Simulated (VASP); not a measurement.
A VASP calculation is set up with these files.

**KPOINTS**
```
Automatic mesh
0
Gamma
5 5 5
0 0 0
```

### INCAR
```
SYSTEM = SrTe
PREC = Accurate
ENCUT = 400
EDIFF = 1E-3
NELM = 100
ALGO = Normal
LREAL = .FALSE.
LASPH = .TRUE.
ISMEAR = 0
SIGMA = 0.05
GGA = PE
LMAXMIX = 4
LWAVE = .FALSE.
LCHARG = .FALSE.
ISIF = 3
IBRION = 2
NSW = 40
EDIFFG = -0.001
```

**POSCAR**
```
SrTe
1
    0.0000000000     3.3300000000     3.3300000000
    3.3300000000     0.0000000000     3.3300000000
    3.3300000000     3.3300000000     0.0000000000
Sr Te
1 1
Direct
 -0.0105105105   0.0105105105   0.0255255255
  0.5000000000   0.5000000000   0.5000000000
```

POTCAR, in this order: Sr_sv Te (PBE.64 set). Program: vasp_std.

The resulting files:

File standard output:
```
...
 opt :   1.5101  next Energy=    -8.263594 (dE=-0.710E-04)
 bond charge predicted
       N       E                     dE             d eps       ncg     rms          rms(c)
DAV:   1    -0.826355955857E+01    0.94366E-04   -0.18291E-04   960   0.105E-01    0.307E-02
DAV:   2    -0.826355316374E+01    0.63948E-05   -0.17328E-05   532   0.332E-02
  34 F= -.82635532E+01 E0= -.82635532E+01  d E =-.303949E-04
 curvature:  -0.05 expect dE=-0.756E-05 dE for cont linesearch -0.220E-05
 ZBRENT: interpolating
 opt :   1.4022  next Energy=    -8.263556 (dE=-0.335E-04)
 bond charge predicted
       N       E                     dE             d eps       ncg     rms          rms(c)
DAV:   1    -0.826355305673E+01    0.65018E-05   -0.30068E-05   516   0.431E-02    0.125E-02
DAV:   2    -0.826355301377E+01    0.42963E-07   -0.69854E-06   516   0.189E-02
  35 F= -.82635530E+01 E0= -.82635530E+01  d E =-.302450E-04
 curvature:  -0.06 expect dE=-0.299E-05 dE for cont linesearch -0.262E-06
 ZBRENT: interpolating
 opt :   1.3645  next Energy=    -8.263553 (dE=-0.305E-04)
 bond charge predicted
       N       E                     dE             d eps       ncg     rms          rms(c)
DAV:   1    -0.826355304654E+01    0.10192E-07   -0.68962E-06   516   0.195E-02    0.465E-03
DAV:   2    -0.826355313512E+01   -0.88579E-07   -0.23917E-06   516   0.973E-03
  36 F= -.82635531E+01 E0= -.82635531E+01  d E =-.303663E-04
 curvature:  -0.07 expect dE=-0.178E-05 dE for cont linesearch -0.217E-07
 trial: gam= 0.78781 g(F)=  0.583E-05 g(S)=  0.186E-04 ort =-0.369E-05 (trialstep = 0.120E+01)
 search vector abs. value=  0.470E-04
 bond charge predicted
       N       E                     dE             d eps       ncg     rms          rms(c)
DAV:   1    -0.826359004341E+01   -0.36997E-04   -0.45117E-03   936   0.522E-01    0.444E-02
DAV:   2    -0.826357676666E+01    0.13277E-04   -0.12780E-04   696   0.994E-02
  37 F= -.82635768E+01 E0= -.82635768E+01  d E =-.236315E-04
 ZBRENT: can't locate minimum, use default step
 trial-energy change:   -0.000024  1 .order   -0.000033   -0.000026   -0.000041
 step:   4.7870(harm=  4.7870)  dis= 0.00344  next Energy=    -8.263779 (dE=-0.226E-03)
 bond charge predicted
       N       E                     dE             d eps       ncg     rms          rms(c)
DAV:   1    -0.826372096481E+01   -0.13092E-03   -0.39910E-02   936   0.155E+00    0.138E-01
DAV:   2    -0.826358387599E+01    0.13709E-03   -0.12456E-03  1204   0.300E-01
  38 F= -.82635839E+01 E0= -.82635839E+01  d E =-.307409E-04
 curvature:  -7.67 expect dE=-0.660E-02 dE for cont linesearch -0.607E-03
 ZBRENT: increasing intervall
 opt :  11.9675  next Energy=    -8.264213 (dE=-0.660E-03)
 bond charge predicted
       N       E                     dE             d eps       ncg     rms          rms(c)
DAV:   1    -0.826377781406E+01   -0.56849E-04   -0.15688E-01   940   0.308E+00    0.282E-01
DAV:   2    -0.826315765715E+01    0.62016E-03   -0.48690E-03  1220   0.594E-01
  39 F= -.82631577E+01 E0= -.82631577E+01  d E =0.395478E-03
 curvature:  -7.96 expect dE=-0.232E-01 dE for cont linesearch -0.886E-03
 ZBRENT: increasing intervall
 opt :  26.3285  next Energy=    -8.264361 (dE=-0.808E-03)
 bond charge predicted
       N       E                     dE             d eps       ncg     rms          rms(c)
DAV:   1    -0.826304663441E+01    0.73118E-03   -0.62698E-01   936   0.615E+00    0.566E-01
DAV:   2    -0.826058119472E+01    0.24654E-02   -0.19387E-02  1224   0.118E+00    0.319E-01
DAV:   3    -0.825894393952E+01    0.16373E-02   -0.35103E-03  1408   0.436E-01    0.142E-01
DAV:   4    -0.825891526811E+01    0.28671E-04   -0.32837E-04  1300   0.132E-01
  40 F= -.82589153E+01 E0= -.82589153E+01  d E =0.463787E-02
 curvature: -10.80 expect dE=-0.397E-01 dE for cont linesearch -0.300E-01
 ZBRENT: bracketing found
 ZBRENT: interpolating
 opt :  14.3645  next Energy=    -8.263244 (dE= 0.309E-03)
```

OUTCAR:
```
------------------------ aborting loop because EDIFF is reached ----------------------------------------
  FORCE on cell =-STRESS in cart. coord.  units (eV):
  Direction    XX          YY          ZZ          XY          YZ          ZX
  --------------------------------------------------------------------------------------
  Total        0.0806400     -0.1663999     -0.2240659     -0.1055483      0.0000000      0.0000000
  in kB        1.6882265     -3.4836393     -4.6908969     -2.2096896      0.0000000      0.0000000
  external PRESSURE =      -2.1621032 kB  Pullay stress =       0.0000000 kB
  volume of cell :       76.53
      direct lattice vectors                 reciprocal lattice vectors
     0.026415528  3.378231254  3.384463743    -0.150566214  0.149183773  0.147733892
     3.346941047  0.026385189  3.384463743     0.150566214 -0.149183773  0.147733892
     3.373356575  3.404616443  0.000000000     0.148232490  0.146847366 -0.147733892
 POSITION                                       TOTAL-FORCE (eV/Angst)
 -----------------------------------------------------------------------------------
      0.10459      3.41748      3.38446        -0.089484     -0.058614      0.000000
      3.41619      3.41704      3.38446         0.089484      0.058614      0.000000
 -----------------------------------------------------------------------------------
    total drift:                                0.001781      0.001142      0.000001
  FREE ENERGIE OF THE ION-ELECTRON SYSTEM (eV)
  ---------------------------------------------------
  free  energy   TOTEN  =        -8.2589152681 eV

  energy  without entropy=       -8.2589152681  energy(sigma->0) =       -8.25891527
```
(Selected blocks of OUTCAR.)

Read input and log: which fault does this run have?
A. EDIFF is too loose for the force threshold
B. EDIFFG is positive, so the stop tests the energy change and not the forces
C. LDAUL, LDAUU and LDAUJ hold more entries than there are species
D. a line-mode KPOINTS file was used for a self-consistent run

A, EDIFF is too loose for the force threshold. Convergence was not reached. Against the sound run, the energy per atom (σ→0) rises by 0.002 eV/atom; the pressure decreases by 0.21 GPa; the largest force rises by 0.106 eV/Å; the band gap drops by 0.02 eV; the volume increases by 0.7 %.

To mend it, set EDIFF = 1E-7.

The mended run (PBE GGA, plane waves, VASP's PBE PAW potentials (set 64)) converges, and its OSZICAR ends with
```
  13 F= -.82635701E+01 E0= -.82635701E+01  d E =-.251869E-05
```

The compound is SrTe in the rock salt structure. In the starting cell atoms are displaced from their ideal sites.
